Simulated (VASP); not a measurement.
Calculation: MS2 meta-GGA, VASP's PBE PAW potentials (set 64) (plane waves; VASP).

A VASP calculation is set up with these files.

File POSCAR:
```
MnAs
1
    1.8316455936    -3.1725027533    -0.0000000000
    1.8316455936     3.1725027533     0.0000000000
   -0.0000000000    -0.0000000000     5.4814408968
Mn As
2 2
Direct
  0.0000000000   0.0000000000   0.5000000000
  0.0000000000   0.0000000000   0.0000000000
  0.3333330000   0.6666670000   0.2500000000
  0.6666670000   0.3333330000   0.7500000000
```

### INCAR
```
ALGO = Normal
EDIFF = 1E-6
EDIFFG = -0.02
ENCUT = 520
IBRION = 2
ISIF = 3
ISMEAR = 1
ISPIN = 2
LASPH = .TRUE.
LCHARG = .FALSE.
LMAXMIX = 4
LMIXTAU = .TRUE.
LORBIT = 10
LREAL = .FALSE.
LWAVE = .FALSE.
MAGMOM = 2*3.3 2*-0.1
METAGGA = MS2
NELM = 100
NSW = 60
PREC = Accurate
SIGMA = 0.1
SYSTEM = MnAs
```

### KPOINTS
```
Automatic mesh
0
Gamma
9 9 5
0 0 0
```

POTCAR, in this order: Mn_pv As (PBE.64 set). Program: vasp_std.

Output of the run:

### OUTCAR
```
 ion  position               nearest neighbor table
   1  0.000  0.000  0.500-   3 2.52   4 2.52   4 2.52   3 2.52   4 2.52   3 2.52   2 2.74   2 2.74
  LATTYP: Found a hexagonal cell.
 ALAT       =     3.6632907747
 C/A-ratio  =     1.4963160813
 Subroutine PRICEL returns:
 Original cell was already a primitive cell.
 Subroutine GETGRP returns: Found 24 space group operations
The static configuration has the point symmetry D_3d.
 The point group associated with its full space group is D_6h.
The dynamic configuration has the point symmetry D_3d.
The overall configuration has the point symmetry D_3d.
 Subroutine INISYM returns: Found 24 space group operations
 Subroutine IBZKPT returns following result:
 Found     36 irreducible k-points:

 Following reciprocal coordinates:
            Coordinates               Weight
  0.000000  0.000000  0.000000      1.000000
  0.111111  0.000000  0.000000      6.000000
  0.222222 -0.000000  0.000000      6.000000
  0.333333  0.000000  0.000000      6.000000
  0.444444 -0.000000  0.000000      6.000000
  0.111111  0.111111  0.000000      6.000000
  0.222222  0.111111  0.000000     12.000000
  0.333333  0.111111  0.000000     12.000000
  0.444444  0.111111  0.000000      6.000000
  0.222222  0.222222  0.000000      6.000000
  0.333333  0.222222  0.000000     12.000000
  0.333333  0.333333  0.000000      2.000000
  0.000000  0.000000  0.200000      2.000000
  0.111111  0.000000  0.200000     12.000000
  0.222222 -0.000000  0.200000     12.000000
  0.333333  0.000000  0.200000     12.000000
  0.444444 -0.000000  0.200000     12.000000
  0.111111  0.111111  0.200000     12.000000
  0.222222  0.111111  0.200000     24.000000
  0.333333  0.111111  0.200000     24.000000
  0.444444  0.111111  0.200000     12.000000
  0.222222  0.222222  0.200000     12.000000
...
```

**OSZICAR**
```
       N       E                     dE             d eps       ncg     rms          rms(c)
DAV:   1     0.301305849501E+03    0.30131E+03   -0.18709E+04  3896   0.146E+03
DAV:   2    -0.426492811742E+02   -0.34396E+03   -0.33273E+03  3612   0.418E+02
DAV:   3    -0.633772929758E+02   -0.20728E+02   -0.20078E+02  4571   0.106E+02
DAV:   4    -0.638902822032E+02   -0.51299E+00   -0.51002E+00  3913   0.159E+01
DAV:   5    -0.638978889286E+02   -0.76067E-02   -0.76007E-02  4317   0.224E+00    0.268E+01
DAV:   6    -0.511962366809E+02    0.12702E+02   -0.13698E+02  3868   0.108E+02    0.364E+01
DAV:   7    -0.347567072658E+02    0.16440E+02   -0.46439E+01  3687   0.741E+01    0.745E+00
DAV:   8    -0.380867749499E+02   -0.33301E+01   -0.52925E+00  3625   0.150E+01    0.319E+00
DAV:   9    -0.381784677399E+02   -0.91693E-01   -0.32064E-01  4360   0.423E+00    0.215E+00
DAV:  10    -0.382365811898E+02   -0.58113E-01   -0.25180E-01  4545   0.374E+00    0.106E+00
DAV:  11    -0.382388057065E+02   -0.22245E-02   -0.34104E-02  3689   0.122E+00    0.765E-01
DAV:  12    -0.382426558269E+02   -0.38501E-02   -0.73458E-03  4136   0.869E-01    0.303E-01
DAV:  13    -0.382447735473E+02   -0.21177E-02   -0.27257E-03  3692   0.507E-01    0.165E-01
DAV:  14    -0.382448101331E+02   -0.36586E-04   -0.56840E-04  4176   0.199E-01    0.123E-01
DAV:  15    -0.382447912944E+02    0.18839E-04   -0.10297E-04  4312   0.756E-02    0.742E-02
DAV:  16    -0.382446953078E+02    0.95987E-04   -0.79960E-05  4000   0.792E-02    0.139E-02
DAV:  17    -0.382447287310E+02   -0.33423E-04   -0.15712E-05  3836   0.390E-02    0.658E-03
DAV:  18    -0.382447161480E+02    0.12583E-04   -0.20896E-06  2935   0.109E-02    0.317E-03
DAV:  19    -0.382447178523E+02   -0.17042E-05   -0.45401E-07  1864   0.563E-03    0.125E-03
DAV:  20    -0.382447093890E+02    0.84633E-05   -0.22759E-07  1823   0.460E-03    0.111E-03
DAV:  21    -0.382447121123E+02   -0.27233E-05   -0.28491E-08  1818   0.182E-03    0.407E-04
DAV:  22    -0.382447137763E+02   -0.16640E-05   -0.10946E-08  1818   0.105E-03    0.197E-04
DAV:  23    -0.382447134696E+02    0.30666E-06   -0.16889E-09  1818   0.398E-04
   1 F= -.38244713E+02 E0= -.38245075E+02  d E =-.382447E+02  mag=     6.3464
       N       E                     dE             d eps       ncg     rms          rms(c)
DAV:   1    -0.382741900958E+02   -0.29476E-01   -0.41896E-01  3708   0.773E+00    0.164E+00
DAV:   2    -0.382630373128E+02    0.11153E-01   -0.25510E-01  3749   0.616E+00    0.172E+00
DAV:   3    -0.382449864574E+02    0.18051E-01   -0.49482E-02  3752   0.283E+00    0.302E-01
DAV:   4    -0.382445827372E+02    0.40372E-03   -0.41423E-03  3812   0.391E-01    0.187E-01
DAV:   5    -0.382440031546E+02    0.57958E-03   -0.14827E-03  3872   0.371E-01    0.598E-02
DAV:   6    -0.382442201298E+02   -0.21698E-03   -0.77130E-05  3651   0.867E-02    0.354E-02
DAV:   7    -0.382443670024E+02   -0.14687E-03   -0.11677E-05  4088   0.289E-02    0.115E-02
DAV:   8    -0.382444110962E+02   -0.44094E-04   -0.24207E-06  3254   0.134E-02    0.415E-03
DAV:   9    -0.382444139956E+02   -0.28994E-05   -0.44811E-07  1841   0.591E-03    0.217E-03
DAV:  10    -0.382444114126E+02    0.25830E-05   -0.23849E-07  1814   0.339E-03    0.111E-03
DAV:  11    -0.382444119348E+02   -0.52220E-06   -0.40092E-08  1815   0.172E-03
   2 F= -.38244412E+02 E0= -.38244684E+02  d E =0.301535E-03  mag=     6.3219
       N       E                     dE             d eps       ncg     rms          rms(c)
DAV:   1    -0.382447245380E+02   -0.31313E-03   -0.43895E-03  3709   0.794E-01    0.167E-01
DAV:   2    -0.382447785393E+02   -0.54001E-04   -0.27267E-03  3748   0.637E-01    0.177E-01
DAV:   3    -0.382445822049E+02    0.19633E-03   -0.50806E-04  3752   0.287E-01    0.303E-02
DAV:   4    -0.382445517553E+02    0.30450E-04   -0.44118E-05  3809   0.416E-02    0.190E-02
DAV:   5    -0.382445554432E+02   -0.36879E-05   -0.16849E-05  3833   0.382E-02    0.578E-03
DAV:   6    -0.382445418914E+02    0.13552E-04   -0.65635E-07  1848   0.787E-03    0.345E-03
DAV:   7    -0.382445262056E+02    0.15686E-04   -0.19190E-07  1812   0.372E-03    0.113E-03
DAV:   8    -0.382445226923E+02    0.35133E-05   -0.51890E-08  1809   0.228E-03    0.381E-04
DAV:   9    -0.382445231417E+02   -0.44943E-06   -0.13327E-08  1809   0.104E-03
   3 F= -.38244523E+02 E0= -.38244814E+02  d E =0.190328E-03  mag=     6.3254
       N       E                     dE             d eps       ncg     rms          rms(c)
DAV:   1    -0.382457044693E+02   -0.11818E-02   -0.24677E-02  3690   0.138E+00    0.264E-01
DAV:   2    -0.382452818175E+02    0.42265E-03   -0.52639E-03  3862   0.887E-01    0.242E-01
DAV:   3    -0.382448898107E+02    0.39201E-03   -0.11087E-03  3752   0.429E-01    0.876E-02
DAV:   4    -0.382447363890E+02    0.15342E-03   -0.17765E-04  3865   0.951E-02    0.400E-02
DAV:   5    -0.382447243684E+02    0.12021E-04   -0.44489E-05  4354   0.684E-02    0.133E-02
DAV:   6    -0.382447126742E+02    0.11694E-04   -0.37520E-06  3041   0.153E-02    0.731E-03
DAV:   7    -0.382447004460E+02    0.12228E-04   -0.97425E-07  2153   0.838E-03    0.229E-03
DAV:   8    -0.382446985495E+02    0.18964E-05   -0.17981E-07  1806   0.376E-03    0.124E-03
DAV:   9    -0.382446977321E+02    0.81744E-06   -0.57522E-08  1806   0.213E-03
   4 F= -.38244698E+02 E0= -.38245022E+02  d E =-.174590E-03  mag=     6.3276
```

OUTCAR:
```
------------------------ aborting loop because EDIFF is reached ----------------------------------------
  FORCE on cell =-STRESS in cart. coord.  units (eV):
  Direction    XX          YY          ZZ          XY          YZ          ZX
  --------------------------------------------------------------------------------------
  Total        0.0529998      0.0529998     -0.0206344      0.0000000     -0.0000000      0.0000000
  in kB        1.3398185      1.3398181     -0.5216301      0.0000000     -0.0000000      0.0000000
  external PRESSURE =       0.7193355 kB  Pullay stress =       0.0000000 kB
  volume of cell :       63.38
      direct lattice vectors                 reciprocal lattice vectors
     1.831268964 -3.171850411 -0.000000000     0.273034715 -0.157636690 -0.000000000
     1.831268964  3.171850411  0.000000000     0.273034715  0.157636690 -0.000000000
     0.000000000  0.000000000  5.455621380     0.000000000 -0.000000000  0.183297177
 POSITION                                       TOTAL-FORCE (eV/Angst)
 -----------------------------------------------------------------------------------
      1.83127      3.17185      2.72781         0.000000     -0.000000      0.000000
      1.83127      3.17185      0.00000         0.000000     -0.000000      0.000000
      1.83127      1.05729      1.36391        -0.000000      0.000000     -0.000000
      1.83127     -1.05729      4.09172         0.000000     -0.000000      0.000000
 -----------------------------------------------------------------------------------
    total drift:                                0.000000      0.000000      0.000000
  FREE ENERGIE OF THE ION-ELECTRON SYSTEM (eV)
  ---------------------------------------------------
  free  energy   TOTEN  =       -38.2446977321 eV

  energy  without entropy=      -38.2456716720  energy(sigma->0) =      -38.24502238

 total charge

# of ion       s       p       d       tot
------------------------------------------
    1        0.373   6.285   5.062  11.721
    2        0.373   6.285   5.062  11.721
    3        1.220   1.567   0.060   2.846
    4        1.220   1.567   0.060   2.846
--------------------------------------------------
tot          3.185  15.704  10.243  29.133

 magnetization (x)

# of ion       s       p       d       tot
------------------------------------------
    1        0.052   0.029   3.188   3.269
    2        0.052   0.029   3.188   3.269
    3        0.009  -0.157   0.008  -0.139
    4        0.009  -0.157   0.008  -0.139
--------------------------------------------------
tot          0.123  -0.255   6.392   6.260

 reached required accuracy - stopping structural energy minimisation
```
(Selected blocks of OUTCAR.)

CONTCAR:
```
MnAs
   1.00000000000000
     1.8312689635993353   -3.1718504112998747   -0.0000000000000000
     1.8312689635993353    3.1718504112998747    0.0000000000000000
     0.0000000000000000    0.0000000000000000    5.4556213797210438
  Mn              As
     2     2
Direct
     0.0000000000000000    1.0000000000000000    0.5000000000000000
     0.0000000000000000    1.0000000000000000    0.0000000000000000
     0.3333330000000032    0.6666669999999968    0.2500000000000000
     0.6666669999999968    0.3333330000000032    0.7500000000000000
```

The compound is MnAs in the NiAs type structure. This run relaxes it. Symmetry was kept, so distortions that lower it aren't found. The start is the result of an earlier pass.
